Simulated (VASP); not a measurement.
Input:

```
CELL_PARAMETERS angstrom
      4.66521     0.00000     0.00000
      0.00000     4.66521     0.00000
      0.00000     0.00000     4.66521
ATOMIC_POSITIONS crystal
  Cs 0.99783 0.99633 0.99970
  I  0.50217 0.50367 0.50030
```

Method: PBE GGA, VASP's PBE PAW potentials (set 64) (plane waves; VASP 6.6.1). Settings: 300 eV cut-off, 5×5×5 Γ-centred mesh, Fermi-Dirac smearing of 0.050 eV, potentials Cs_sv I.

Task: Predict the energy per atom (σ→0).

Result: 
| Item | Value |
|---|---|
| energy per atom (σ→0) | -2.721 eV/atom |

The structure comes from a computed database's CsI entry; how it stands against other phases isn't given here. The cell was not relaxed at this level, atoms are displaced from their ideal sites.
